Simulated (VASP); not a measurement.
A convergence study with VASP on HgS (zinc blende): a few settings are varied, all else stays as given below, so the limit is that of these other settings. The cell's lengths are 1 % over those of the tabulated start and one atom is moved, so it is off equilibrium.

```yaml
crystal:
  lattice:
    - [0.00000, 2.95425, 2.95425]
    - [2.95425, 0.00000, 2.95425]
    - [2.95425, 2.95425, 0.00000]
  atoms:
    - { symbol: Hg, position: [0.00000, 0.00000, 0.00000] }
    - { symbol: S, position: [0.23974, 0.26026, 0.26026] }
```

These are PBE GGA, VASP's PBE PAW potentials (set 64) (plane waves; VASP) values and carry that method's errors. The last row used: LREAL = Auto, 600 eV cut-off, 7×7×7 Γ-centred mesh, Gaussian smearing of 0.050 eV, potentials Hg S.

Unless said otherwise, spin-orbit coupling is left out, though it shifts the bands of the heavy elements here.

```
setting                                        E (eV/atom)  pressure (GPa)  plane waves
---------------------------------------------  -----------  --------------  -----------
ENCUT = 300, LREAL = .FALSE., PREC = Normal        -2.2611            2.27          620
ENCUT = 400, LREAL = .FALSE., PREC = Normal        -2.2640            2.72          950
ENCUT = 500, LREAL = .FALSE., PREC = Normal        -2.2640            2.72         1363
ENCUT = 600, LREAL = .FALSE., PREC = Normal        -2.2642            2.76         1759
ENCUT = 500, LREAL = .FALSE., PREC = Accurate      -2.2640            2.72         1363
ENCUT = 600, LREAL = .FALSE., PREC = Accurate      -2.2642            2.76         1759
ENCUT = 300, LREAL = Auto, PREC = Normal           -2.2616               ?          620
ENCUT = 400, LREAL = Auto, PREC = Normal           -2.2636            2.74          950
ENCUT = 500, LREAL = Auto, PREC = Normal           -2.2646            2.62         1363
ENCUT = 600, LREAL = Auto, PREC = Normal           -2.2646            2.68         1759
ENCUT = 300, LREAL = Auto, PREC = Accurate         -2.2616            2.26          620
ENCUT = 400, LREAL = Auto, PREC = Accurate         -2.2644            2.72          950
ENCUT = 500, LREAL = Auto, PREC = Accurate         -2.2645            2.81         1363
ENCUT = 600, LREAL = Auto, PREC = Accurate         -2.2645            2.79         1759
```

**Question.** Roughly what belongs in the gap?

**Answer.** 
- ENCUT = 300, LREAL = Auto, PREC = Normal, pressure (GPa): 2.24

Left out are rungs that failed or repeat a setting and relaxations that didn't move; long series are thinned to 24 rows.

The compound is HgS in the zinc blende structure, metacinnabar; cinnabar is the stable form. The cell was not relaxed at this level, it is distorted from the ideal structure.
